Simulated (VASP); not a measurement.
Data:

```xyz
2
Lattice="4.0457 -0.0405 0.0000 -0.0405 4.0457 0.0000 0.0000 0.0000 4.0457" Properties=species:S:1:pos:R:3 pbc="T T T"
Tl     0.0000     0.0000     0.0000
Br     2.0026     2.0026     2.0229
```

Level of theory: PBE GGA, VASP's PBE PAW potentials (set 64) (plane waves; VASP). Settings: 480 eV cut-off, 6×6×6 Γ-centred mesh, Gaussian smearing of 0.050 eV, potentials Tl_d Br.

Task: What does the run give for the energy per atom (σ→0)?

Result: 
```
Quantity                       Result
---------------------  --------------
energy per atom (σ→0)  -2.772 eV/atom
```

The absolute energy has meaning only against runs of the same code, potentials and settings.

The compound is TlBr in the CsCl type structure. This cell was strained or had an atom moved on purpose.
